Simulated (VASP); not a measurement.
Calculation: PBE GGA, VASP's PBE PAW potentials (set 64) (plane waves; VASP 6.6.1).

A VASP calculation is set up with these files.

### POSCAR
```
Dy
1
    3.5093950000     0.0000000000     0.0000000000
   -1.7546980000     3.0392250000     0.0000000000
    0.0000000000     0.0000000000    11.2387600000
Dy
4
Direct
  0.0000000000   0.0000000000   0.0000000000
  0.0000000000   0.0000000000   0.5000000000
  0.3333330000   0.6666670000   0.2500000000
  0.6666670000   0.3333330000   0.7500000000
```

KPOINTS:
```
Automatic mesh
0
Gamma
7 7 2
0 0 0
```

### INCAR
```
SYSTEM = Dy
PREC = Accurate
ENCUT = 300
EDIFF = 1E-6
NELM = 100
ALGO = Normal
LREAL = .FALSE.
LASPH = .TRUE.
ISMEAR = -1
SIGMA = 0.1
GGA = PE
LMAXMIX = 6
LWAVE = .FALSE.
LCHARG = .FALSE.
ISIF = 2
ISPIN = 2
LORBIT = 11
```

POTCAR, in this order: Dy (PBE.64 set). Program: vasp_std. The INCAR's line for the spin-polarised start is left out here.

The resulting files:

File OUTCAR:
```
 ion  position               nearest neighbor table
   1  0.000  0.000  0.000-   3 3.46   4 3.46   4 3.46   3 3.46   4 3.46   3 3.46
   2  0.000  0.000  0.500-   3 3.46   4 3.46   4 3.46   3 3.46   4 3.46   3 3.46
   3  0.333  0.667  0.250-   1 3.46   2 3.46   1 3.46   2 3.46   1 3.46   2 3.46
   4  0.667  0.333  0.750-   1 3.46   2 3.46   1 3.46   2 3.46   1 3.46   2 3.46
  LATTYP: Found a hexagonal cell.
 ALAT       =     3.5093950000
 C/A-ratio  =     3.2024779200
 Subroutine PRICEL returns:
 Original cell was already a primitive cell.
 Subroutine GETGRP returns: Found 24 space group operations
The static configuration has the point symmetry D_3d.
 The point group associated with its full space group is D_6h.
The dynamic configuration has the point symmetry D_3d.
The overall configuration has the point symmetry D_3d.
 Subroutine INISYM returns: Found 24 space group operations
 Subroutine IBZKPT returns following result:
 Found     16 irreducible k-points:

 Following reciprocal coordinates:
            Coordinates               Weight
  0.000000  0.000000  0.000000      1.000000
  0.142857  0.000000  0.000000      6.000000
  0.285714  0.000000  0.000000      6.000000
  0.428571  0.000000  0.000000      6.000000
  0.142857  0.142857  0.000000      6.000000
  0.285714  0.142857  0.000000     12.000000
  0.428571  0.142857  0.000000      6.000000
  0.285714  0.285714  0.000000      6.000000
  0.000000  0.000000  0.500000      1.000000
  0.142857  0.000000  0.500000      6.000000
  0.285714  0.000000  0.500000      6.000000
  0.428571  0.000000  0.500000      6.000000
  0.142857  0.142857  0.500000      6.000000
  0.285714  0.142857  0.500000     12.000000
  0.428571  0.142857  0.500000      6.000000
  0.285714  0.285714  0.500000      6.000000
   k-points           NKPTS =     16   k-points in BZ     NKDIM =     16   number of bands    NBANDS=     58
   number of dos      NEDOS =    301   number of ions     NIONS =      4
   total plane-waves  NPLWV =  25600
   dimension x,y,z NGX =    20 NGY =   20 NGZ =   64
   dimension x,y,z NGXF=    40 NGYF=   40 NGZF=  128
   ions per type =               4
   PREC   = accura    normal or accurate (medium, high low for compatibility)
   ISTART =      0    job   : 0-new  1-cont  2-samecut
   ICHARG =      2    charge: 1-file 2-atom 10-const
   ISPIN  =      2    spin polarized calculation?
   LNONCOLLINEAR =      F non collinear calculations
   LSORBIT =      F    spin-orbit coupling
   INIWAV =      1    electr: 0-lowe 1-rand  2-diag
   ENCUT  =  300.0 eV  22.05 Ry    4.70 a.u.   4.96  4.96 15.87*2*pi/ulx,y,z
   NELM   =    100;   NELMIN=  2; NELMDL= -5     # of ELM steps
   EDIFF  = 0.1E-05   stopping-criterion for ELM
   LREAL  =      F    real-space projection
   NLSPLINE    = F    spline interpolate recip. space projectors
   LMAXMIX     =    6 max onsite mixed and CHGCAR
   VOSKOWN=      0    Vosko Wilk Nusair interpolation
   EDIFFG = 0.1E-04   stopping-criterion for IOM
   NSW    =      0    number of steps for IOM
   NBLOCK =      1;   KBLOCK =      1    inner block; outer block
   IBRION =     -1    ionic relax: 0-MD 1-quasi-New 2-CG
   NFREE  =      0    steps in history (QN), initial steepest desc. (CG)
   ISIF   =      2    stress and relaxation
   ISYM   =      2    0-nonsym 1-usesym 2-fastsym
   TEIN   =    0.0    initial temperature
   TEBEG  =    0.0;   TEEND  =   0.0 temperature during run
   SMASS  =  -3.00    Nose mass-parameter (am)
   PSTRESS=    0.0 pullay stress
   NELECT =      80.0000    total number of electrons
   EFERMI =   0.00;   METHOD = LEGACY
   ISMEAR =    -1;   SIGMA  =   0.10  broadening in eV -4-tet -1-fermi 0-gaus
   IALGO  =     38    algorithm
   LDIAG  =      T    sub-space diagonalisation (order eigenvalues)
   IMIX   =      4    mixing-type and parameters
     AMIX     =   0.40;   BMIX     =  1.00
...
```

OSZICAR:
```
...
DAV:  12    -0.303530821486E+02    0.28225E+02   -0.15702E+01  5074   0.298E+01    0.874E+01
DAV:  13    -0.403628256559E+02   -0.10010E+02   -0.32250E+01  5048   0.624E+01    0.129E+02
DAV:  14    -0.332368449427E+02    0.71260E+01   -0.66351E+00  6092   0.199E+01    0.118E+02
DAV:  15    -0.365511670015E+02   -0.33143E+01   -0.20268E+00  6208   0.100E+01    0.120E+02
DAV:  16    -0.358699453734E+02    0.68122E+00   -0.11851E+00  6042   0.117E+01    0.101E+02
DAV:  17    -0.321442738828E+02    0.37257E+01   -0.13615E+00  5416   0.214E+01    0.797E+01
DAV:  18    -0.326694857622E+02   -0.52521E+00   -0.63870E+00  5210   0.303E+01    0.664E+01
DAV:  19    -0.335195111469E+02   -0.85003E+00   -0.11414E+00  5812   0.662E+00    0.637E+01
DAV:  20    -0.334584530378E+02    0.61058E-01   -0.17279E-01  6666   0.234E+00    0.629E+01
DAV:  21    -0.334478112240E+02    0.10642E-01   -0.51332E-02  6084   0.228E+00    0.604E+01
DAV:  22    -0.332948952329E+02    0.15292E+00   -0.44564E-01  4570   0.945E+00    0.489E+01
DAV:  23    -0.333226288731E+02   -0.27734E-01   -0.16763E-01  6156   0.235E+00    0.438E+01
DAV:  24    -0.323000975251E+02    0.10225E+01   -0.10621E-01  5610   0.405E+00    0.392E+01
DAV:  25    -0.309319444985E+02    0.13682E+01   -0.48545E-01  5294   0.933E+00    0.299E+01
DAV:  26    -0.306833616513E+02    0.24858E+00   -0.44916E-01  6152   0.472E+00    0.215E+01
DAV:  27    -0.307050896905E+02   -0.21728E-01   -0.89639E-02  6118   0.144E+00    0.223E+01
DAV:  28    -0.306716291322E+02    0.33461E-01   -0.98371E-03  6118   0.708E-01    0.225E+01
DAV:  29    -0.306549733015E+02    0.16656E-01   -0.36300E-02  5822   0.111E+00    0.238E+01
DAV:  30    -0.306111666831E+02    0.43807E-01   -0.51634E-01  5326   0.320E+00    0.239E+01
DAV:  31    -0.306389367862E+02   -0.27770E-01   -0.63326E-02  4948   0.153E+00    0.247E+01
DAV:  32    -0.307148278832E+02   -0.75891E-01   -0.62180E-02  5348   0.161E+00    0.256E+01
DAV:  33    -0.305762922646E+02    0.13854E+00   -0.30228E-01  5084   0.355E+00    0.211E+01
DAV:  34    -0.305446442699E+02    0.31648E-01   -0.30095E-02  5042   0.128E+00    0.209E+01
DAV:  35    -0.305331554017E+02    0.11489E-01   -0.33478E-03  6410   0.358E-01    0.207E+01
DAV:  36    -0.305106913511E+02    0.22464E-01   -0.12700E-02  5680   0.760E-01    0.207E+01
DAV:  37    -0.305136397545E+02   -0.29484E-02   -0.59821E-02  5396   0.204E+00    0.196E+01
DAV:  38    -0.305572652749E+02   -0.43626E-01   -0.86562E-02  5524   0.175E+00    0.191E+01
DAV:  39    -0.305510687772E+02    0.61965E-02   -0.17440E-02  5172   0.106E+00    0.188E+01
DAV:  40    -0.305634591411E+02   -0.12390E-01   -0.22757E-02  5536   0.103E+00    0.191E+01
DAV:  41    -0.305883596806E+02   -0.24901E-01   -0.15616E-02  5376   0.955E-01    0.187E+01
DAV:  42    -0.305934667310E+02   -0.51071E-02   -0.26724E-03  5966   0.403E-01    0.186E+01
DAV:  43    -0.305917259469E+02    0.17408E-02   -0.98100E-04  5806   0.240E-01    0.187E+01
DAV:  44    -0.305892519435E+02    0.24740E-02   -0.67120E-02  5282   0.176E+00    0.195E+01
DAV:  45    -0.305837083208E+02    0.55436E-02   -0.26560E-03  5026   0.386E-01    0.196E+01
DAV:  46    -0.305898046338E+02   -0.60963E-02   -0.27052E-03  5892   0.491E-01    0.196E+01
DAV:  47    -0.305872880109E+02    0.25166E-02   -0.16289E-03  5812   0.491E-01    0.195E+01
DAV:  48    -0.305707366672E+02    0.16551E-01   -0.26134E-02  5096   0.188E+00    0.187E+01
DAV:  49    -0.306226353937E+02   -0.51899E-01   -0.37905E-01  5224   0.629E+00    0.178E+01
DAV:  50    -0.307898159326E+02   -0.16718E+00   -0.12689E-01  5708   0.481E+00    0.163E+01
DAV:  51    -0.302294244457E+02    0.56039E+00   -0.18095E+00  5054   0.218E+01    0.191E+01
DAV:  52    -0.307265971812E+02   -0.49717E+00   -0.19794E-01  5488   0.444E+00    0.208E+01
DAV:  53    -0.308941120482E+02   -0.16751E+00   -0.45912E-02  6400   0.149E+00    0.223E+01
DAV:  54    -0.309956865033E+02   -0.10157E+00   -0.22197E-02  6362   0.147E+00    0.214E+01
DAV:  55    -0.312169287003E+02   -0.22124E+00   -0.10733E-01  5236   0.397E+00    0.174E+01
DAV:  56    -0.299690046733E+02    0.12479E+01   -0.11077E+00  5116   0.103E+01    0.117E+01
DAV:  57    -0.298141469791E+02    0.15486E+00   -0.13745E-01  5902   0.517E+00    0.109E+01
DAV:  58    -0.299057720164E+02   -0.91625E-01   -0.42068E-02  6486   0.184E+00    0.108E+01
DAV:  59    -0.298595349362E+02    0.46237E-01   -0.16535E-02  6002   0.133E+00    0.106E+01
DAV:  60    -0.298071045344E+02    0.52430E-01   -0.46141E-03  6126   0.837E-01    0.106E+01
DAV:  61    -0.291082288888E+02    0.69888E+00   -0.38315E-01  5028   0.513E+00    0.110E+01
DAV:  62    -0.293994323867E+02   -0.29120E+00   -0.12868E-01  5382   0.558E+00    0.112E+01
DAV:  63    -0.302765869442E+02   -0.87715E+00   -0.21023E+00  5180   0.103E+01    0.137E+01
DAV:  64    -0.312707697120E+02   -0.99418E+00   -0.81955E-01  5658   0.649E+00    0.154E+01
DAV:  65    -0.313355129372E+02   -0.64743E-01   -0.10202E-01  5736   0.238E+00    0.153E+01
DAV:  66    -0.315863115448E+02   -0.25080E+00   -0.64058E-01  5274   0.573E+00    0.258E+01
DAV:  67    -0.316033956824E+02   -0.17084E-01   -0.48925E-02  5696   0.143E+00    0.271E+01
DAV:  68    -0.314603127030E+02    0.14308E+00   -0.23850E-02  6172   0.999E-01    0.270E+01
DAV:  69    -0.311752888900E+02    0.28502E+00   -0.43563E-02  5748   0.160E+00    0.244E+01
DAV:  70    -0.309452444325E+02    0.23004E+00   -0.68816E-02  5848   0.195E+00    0.230E+01
DAV:  71    -0.292575180368E+02    0.16877E+01   -0.54972E+00  5386   0.195E+01    0.144E+01
DAV:  72    -0.299741101283E+02   -0.71659E+00   -0.23770E-01  4920   0.377E+00    0.142E+01
DAV:  73    -0.301239254766E+02   -0.14982E+00   -0.56521E-02  6462   0.308E+00    0.145E+01
DAV:  74    -0.301385189236E+02   -0.14593E-01   -0.38550E-02  5874   0.255E+00    0.141E+01
DAV:  75    -0.302040842012E+02   -0.65565E-01   -0.64543E-02  5386   0.375E+00    0.144E+01
DAV:  76    -0.293872444001E+02    0.81684E+00   -0.79129E+00  5002   0.255E+01    0.223E+01
DAV:  77    -0.298106968663E+02   -0.42345E+00   -0.59315E-01  5340   0.623E+00    0.260E+01
DAV:  78    -0.307582297857E+02   -0.94753E+00   -0.13324E-01  5410   0.343E+00    0.256E+01
DAV:  79    -0.307928526458E+02   -0.34623E-01   -0.26684E-02  5576   0.147E+00    0.250E+01
DAV:  80    -0.306453367897E+02    0.14752E+00   -0.12645E-01  5752   0.335E+00    0.226E+01
DAV:  81    -0.307595634219E+02   -0.11423E+00   -0.24975E+00  4958   0.110E+01    0.299E+01
DAV:  82    -0.309213031216E+02   -0.16174E+00   -0.12050E+00  5510   0.697E+00    0.317E+01
DAV:  83    -0.312094865630E+02   -0.28818E+00   -0.49765E+00  4944   0.137E+01    0.294E+01
DAV:  84    -0.308252991104E+02    0.38419E+00   -0.32469E+00  4872   0.113E+01    0.272E+01
DAV:  85    -0.312372929915E+02   -0.41199E+00   -0.99169E-02  5240   0.294E+00    0.282E+01
DAV:  86    -0.294975345451E+02    0.17398E+01   -0.45203E+00  5104   0.239E+01    0.189E+01
DAV:  87    -0.278140879505E+02    0.16834E+01   -0.33484E-01  5462   0.675E+00    0.186E+01
DAV:  88    -0.274545594220E+02    0.35953E+00   -0.98546E-02  6604   0.251E+00    0.183E+01
DAV:  89    -0.268519302925E+02    0.60263E+00   -0.37854E-02  5682   0.309E+00    0.171E+01
DAV:  90    -0.271660958946E+02   -0.31417E+00   -0.17332E-01  5616   0.435E+00    0.133E+01
DAV:  91    -0.269558268098E+02    0.21027E+00   -0.10206E+00  5514   0.606E+00    0.125E+01
DAV:  92    -0.264800276839E+02    0.47580E+00   -0.22612E-01  5440   0.883E+00    0.966E+00
DAV:  93    -0.274379474588E+02   -0.95792E+00   -0.18473E+00  5410   0.128E+01    0.235E+01
DAV:  94    -0.274035043185E+02    0.34443E-01   -0.20175E+00  5836   0.774E+00    0.300E+01
DAV:  95    -0.264921830594E+02    0.91132E+00   -0.16112E-01  5814   0.306E+00    0.283E+01
DAV:  96    -0.253892444085E+02    0.11029E+01   -0.28607E-01  5710   0.910E+00    0.306E+01
DAV:  97    -0.255763904246E+02   -0.18715E+00   -0.57108E-02  5844   0.277E+00    0.285E+01
DAV:  98    -0.253926797809E+02    0.18371E+00   -0.14110E-01  5436   0.519E+00    0.232E+01
DAV:  99    -0.259091449231E+02   -0.51647E+00   -0.13538E-01  5956   0.408E+00    0.197E+01
DAV: 100    -0.261704143853E+02   -0.26127E+00   -0.75367E-02  6004   0.284E+00
   1 F= -.26170414E+02 E0= -.25843308E+02  d E =-.654213E+00  mag=    19.9614
```

**OUTCAR**
```
------------------------ aborting loop EDIFF was not reached (unconverged)  ----------------------------
  FORCE on cell =-STRESS in cart. coord.  units (eV):
  Direction    XX          YY          ZZ          XY          YZ          ZX
  --------------------------------------------------------------------------------------
  Total      -11.5217067    -11.5217050    -22.7441433      0.0000019      0.0000000     -0.0000000
  in kB     -153.9975798   -153.9975573   -303.9951554      0.0000253      0.0000000     -0.0000000
  external PRESSURE =    -203.9967642 kB  Pullay stress =       0.0000000 kB
  volume of cell :      119.87
      direct lattice vectors                 reciprocal lattice vectors
     3.509395000  0.000000000  0.000000000     0.284949400  0.164515672  0.000000000
    -1.754698000  3.039225000  0.000000000     0.000000000  0.329031250  0.000000000
     0.000000000  0.000000000 11.238760000     0.000000000  0.000000000  0.088977788
 POSITION                                       TOTAL-FORCE (eV/Angst)
 -----------------------------------------------------------------------------------
      0.00000      0.00000      0.00000        -0.000000      0.000000      0.000000
      0.00000      0.00000      5.61938        -0.000000      0.000000      0.000000
     -0.00000      2.02615      2.80969         0.000000     -0.000000      0.000000
      1.75470      1.01307      8.42907        -0.000000      0.000000     -0.000000
 -----------------------------------------------------------------------------------
    total drift:                                0.000000      0.000000      0.000000
  FREE ENERGIE OF THE ION-ELECTRON SYSTEM (eV)
  ---------------------------------------------------
  free  energy   TOTEN  =       -26.1704143853 eV

  energy  without entropy=      -25.5162018128  energy(sigma->0) =      -25.84330810

 total charge

# of ion       s       p       d       f       tot
--------------------------------------------------
    1        2.166   5.783   0.520   8.437  16.905
    2        2.166   5.783   0.520   8.437  16.905
    3        2.171   5.778   0.529  10.328  18.806
    4        2.171   5.778   0.529  10.328  18.806
--------------------------------------------------
tot          8.673  23.121   2.098  37.529  71.421

 magnetization (x)

# of ion       s       p       d       f       tot
--------------------------------------------------
    1        0.010  -0.033   0.130   5.405   5.512
    2        0.010  -0.033   0.130   5.405   5.512
    3        0.013  -0.033   0.128   3.525   3.634
    4        0.013  -0.033   0.128   3.525   3.634
--------------------------------------------------
tot          0.046  -0.132   0.517  17.861  18.292
```
(Selected blocks of OUTCAR.)

**stdout**
```
...
DAV:  81    -0.307595634219E+02   -0.11423E+00   -0.24975E+00  4958   0.110E+01    0.299E+01
DAV:  82    -0.309213031216E+02   -0.16174E+00   -0.12050E+00  5510   0.697E+00    0.317E+01
DAV:  83    -0.312094865630E+02   -0.28818E+00   -0.49765E+00  4944   0.137E+01    0.294E+01
DAV:  84    -0.308252991104E+02    0.38419E+00   -0.32469E+00  4872   0.113E+01    0.272E+01
DAV:  85    -0.312372929915E+02   -0.41199E+00   -0.99169E-02  5240   0.294E+00    0.282E+01
DAV:  86    -0.294975345451E+02    0.17398E+01   -0.45203E+00  5104   0.239E+01    0.189E+01
DAV:  87    -0.278140879505E+02    0.16834E+01   -0.33484E-01  5462   0.675E+00    0.186E+01
DAV:  88    -0.274545594220E+02    0.35953E+00   -0.98546E-02  6604   0.251E+00    0.183E+01
DAV:  89    -0.268519302925E+02    0.60263E+00   -0.37854E-02  5682   0.309E+00    0.171E+01
DAV:  90    -0.271660958946E+02   -0.31417E+00   -0.17332E-01  5616   0.435E+00    0.133E+01
DAV:  91    -0.269558268098E+02    0.21027E+00   -0.10206E+00  5514   0.606E+00    0.125E+01
DAV:  92    -0.264800276839E+02    0.47580E+00   -0.22612E-01  5440   0.883E+00    0.966E+00
DAV:  93    -0.274379474588E+02   -0.95792E+00   -0.18473E+00  5410   0.128E+01    0.235E+01
DAV:  94    -0.274035043185E+02    0.34443E-01   -0.20175E+00  5836   0.774E+00    0.300E+01
DAV:  95    -0.264921830594E+02    0.91132E+00   -0.16112E-01  5814   0.306E+00    0.283E+01
DAV:  96    -0.253892444085E+02    0.11029E+01   -0.28607E-01  5710   0.910E+00    0.306E+01
DAV:  97    -0.255763904246E+02   -0.18715E+00   -0.57108E-02  5844   0.277E+00    0.285E+01
DAV:  98    -0.253926797809E+02    0.18371E+00   -0.14110E-01  5436   0.519E+00    0.232E+01
DAV:  99    -0.259091449231E+02   -0.51647E+00   -0.13538E-01  5956   0.408E+00    0.197E+01
DAV: 100    -0.261704143853E+02   -0.26127E+00   -0.75367E-02  6004   0.284E+00

 -----------------------------------------------------------------------------
|                                                                             |
|           W    W    AA    RRRRR   N    N  II  N    N   GGGG   !!!           |
|           W    W   A  A   R    R  NN   N  II  NN   N  G    G  !!!           |
|           W    W  A    A  R    R  N N  N  II  N N  N  G       !!!           |
|           W WW W  AAAAAA  RRRRR   N  N N  II  N  N N  G  GGG   !            |
|           WW  WW  A    A  R   R   N   NN  II  N   NN  G    G                |
|           W    W  A    A  R    R  N    N  II  N    N   GGGG   !!!           |
|                                                                             |
|     The electronic self-consistency was not achieved in the given           |
|     number of steps (NELM). The forces and other quantities evaluated       |
|     might not be reliable so examine the results carefully. If you find     |
|     spurious results, we suggest increasing NELM, if you were close to      |
|     convergence or switching to a different ALGO or adjusting the           |
|     density mixing parameters otherwise.                                    |
|                                                                             |
 -----------------------------------------------------------------------------

   1 F= -.26170414E+02 E0= -.25843308E+02  d E =-.654213E+00  mag=    19.9614
```

The run did not converge; its last values are not results.

At this cut-off the stress carries a Pulay error, which pulls relaxed volumes low. The run has a spin-polarised start.

The structure comes from a computed database's Dy entry; how it stands against other phases isn't given here. The cell was not relaxed at this level.
